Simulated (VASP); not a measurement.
Output of a VASP run:

File OSZICAR:
```
...
DAV:  11    -0.768057575799E+01    0.18796E-06   -0.18482E-06   878   0.105E-02
   1 F= 0.24289433E+01 E0= 0.24289838E+01  d E =0.242894E+01
       N       E                     dE             d eps       ncg     rms          rms(c)
DAV:   1    -0.269877635771E+02   -0.19307E+02   -0.33375E+02  1290   0.269E+02    0.282E+01
DAV:   2    -0.760291648373E+01    0.19385E+02   -0.42747E+01  1246   0.197E+02    0.101E+01
DAV:   3    -0.483652514715E+01    0.27664E+01   -0.58896E+00  1408   0.474E+01    0.293E+00
DAV:   4    -0.455629350936E+01    0.28023E+00   -0.73266E-01  1552   0.839E+00    0.587E-01
DAV:   5    -0.455476241614E+01    0.15311E-02   -0.28952E-02  1242   0.261E+00    0.320E-01
DAV:   6    -0.455404211572E+01    0.72030E-03   -0.44386E-03  1178   0.952E-01    0.367E-02
DAV:   7    -0.455403647155E+01    0.56442E-05   -0.17555E-04  1424   0.141E-01    0.197E-02
DAV:   8    -0.455404395816E+01   -0.74866E-05   -0.33763E-05  1338   0.931E-02    0.131E-02
DAV:   9    -0.455404136033E+01    0.25978E-05   -0.10321E-05  1306   0.664E-02    0.247E-03
DAV:  10    -0.455404162296E+01   -0.26263E-06   -0.53157E-07   540   0.132E-02
   2 F= 0.32849826E+01 E0= 0.32851516E+01  d E =0.856039E+00
       N       E                     dE             d eps       ncg     rms          rms(c)
DAV:   1    -0.174127553582E+02   -0.12859E+02   -0.26981E+02  1128   0.401E+02    0.170E+01
DAV:   2    -0.956556841311E+01    0.78472E+01   -0.14336E+01  1330   0.700E+01    0.800E+00
DAV:   3    -0.727022877381E+01    0.22953E+01   -0.75019E+00  1370   0.474E+01    0.137E+00
DAV:   4    -0.718853937681E+01    0.81689E-01   -0.68408E-01  1378   0.125E+01    0.573E-01
DAV:   5    -0.717039970448E+01    0.18140E-01   -0.30833E-02  1580   0.218E+00    0.347E-01
DAV:   6    -0.716710740764E+01    0.32923E-02   -0.39020E-03  1382   0.882E-01    0.782E-02
DAV:   7    -0.716692898419E+01    0.17842E-03   -0.82997E-04  1440   0.414E-01    0.178E-02
DAV:   8    -0.716693691755E+01   -0.79334E-05   -0.48084E-05  1108   0.749E-02    0.292E-03
DAV:   9    -0.716693730344E+01   -0.38588E-06   -0.19288E-06   728   0.228E-02
   3 F= 0.23103814E+01 E0= 0.23106059E+01  d E =-.118562E+00
       N       E                     dE             d eps       ncg     rms          rms(c)
DAV:   1    -0.713544949893E+01    0.31487E-01   -0.97184E-02  1176   0.597E+00    0.373E-01
DAV:   2    -0.713165032484E+01    0.37992E-02   -0.65440E-03  1328   0.160E+00    0.164E-01
DAV:   3    -0.713078034409E+01    0.86998E-03   -0.24437E-03  1358   0.929E-01    0.279E-02
DAV:   4    -0.713074291458E+01    0.37430E-04   -0.14712E-04  1296   0.165E-01    0.596E-03
DAV:   5    -0.713074179331E+01    0.11213E-05   -0.49941E-06  1172   0.361E-02    0.260E-03
DAV:   6    -0.713074203738E+01   -0.24407E-06   -0.91861E-07   600   0.974E-03
   4 F= 0.23097662E+01 E0= 0.23099865E+01  d E =-.119177E+00
       N       E                     dE             d eps       ncg     rms          rms(c)
DAV:   1    -0.711830119137E+01    0.12441E-01   -0.12424E-02  1176   0.215E+00    0.133E-01
DAV:   2    -0.711781703218E+01    0.48416E-03   -0.82629E-04  1330   0.571E-01    0.584E-02
DAV:   3    -0.711770763450E+01    0.10940E-03   -0.31238E-04  1358   0.332E-01    0.986E-03
DAV:   4    -0.711770512075E+01    0.25138E-05   -0.19020E-05  1304   0.597E-02    0.219E-03
DAV:   5    -0.711770505822E+01    0.62528E-07   -0.47520E-07   528   0.132E-02
   5 F= 0.23097332E+01 E0= 0.23099512E+01  d E =-.119210E+00
```

File OUTCAR:
```
------------------------ aborting loop because EDIFF is reached ----------------------------------------
  FORCE on cell =-STRESS in cart. coord.  units (eV):
  Direction    XX          YY          ZZ          XY          YZ          ZX
  --------------------------------------------------------------------------------------
  Total        9.4506520      9.4506520      9.4506520      0.0000000      0.0000000      0.0000000
  in kB      300.7387076    300.7387076    300.7387076      0.0000000      0.0000000      0.0000000
  external PRESSURE =       0.7387076 kB  Pullay stress =     300.0000000 kB
  volume of cell :       50.35
      direct lattice vectors                 reciprocal lattice vectors
    -0.000000000  2.930787586  2.930787586    -0.170602606  0.170602606  0.170602606
     2.930787586 -0.000000000  2.930787586     0.170602606 -0.170602606  0.170602606
     2.930787586  2.930787586 -0.000000000     0.170602606  0.170602606 -0.170602606
 POSITION                                       TOTAL-FORCE (eV/Angst)
 -----------------------------------------------------------------------------------
      0.00000      0.00000      0.00000        -0.000000     -0.000000     -0.000000
      1.46539      1.46539      1.46539         0.000000      0.000000      0.000000
 -----------------------------------------------------------------------------------
    total drift:                               -0.000000      0.000000      0.000000
  FREE ENERGIE OF THE ION-ELECTRON SYSTEM (eV)
  ---------------------------------------------------
  free  energy   TOTEN  =        -7.1177050582 eV

  energy  without entropy=       -7.1172690472  energy(sigma->0) =       -7.11748705
  enthalpy is  TOTEN    =         2.3097332206 eV   P V=        9.4274382789

 reached required accuracy - stopping structural energy minimisation
```
(Selected blocks of OUTCAR.)

File POSCAR:
```
Sn
1
    0.0000000000     2.9998297550     2.9998297550
    2.9998297550     0.0000000000     2.9998297550
    2.9998297550     2.9998297550     0.0000000000
Sn
2
Direct
  0.0000000000   0.0000000000   0.0000000000
  0.2500000000   0.2500000000   0.2500000000
```

Question: Reconstruct the remaining input files.

Answer: Several could match; the one computed here: the input of the run itself, PBEsol GGA, plane waves, VASP's PBE PAW potentials (set 64).

File KPOINTS:
```
kpoints
0
G
 8 8 8
```

**INCAR**
```
SYSTEM = Sn
PREC = Accurate
ENCUT = 500
EDIFF = 1E-6
NELM = 100
ALGO = Normal
LREAL = .FALSE.
LASPH = .TRUE.
ISMEAR = 0
SIGMA = 0.05
GGA = PS
LMAXMIX = 4
LWAVE = .FALSE.
LCHARG = .FALSE.
IBRION = 2
ISIF = 3
NSW = 40
EDIFFG = -0.02
PSTRESS = 300
```

POTCAR, in this order: Sn_d (PBE.64 set). Program: vasp_std.

Energy and stress use the plane-wave basis of the starting cell.

The compound is Sn in the diamond structure, grey tin, stable below 13 °C at ambient pressure. This run relaxes it under an external pressure of 30 GPa, where the diamond structure is hypothetical: real tin turns to denser phases at far lower pressure. Symmetry was kept, so distortions that lower it aren't found.
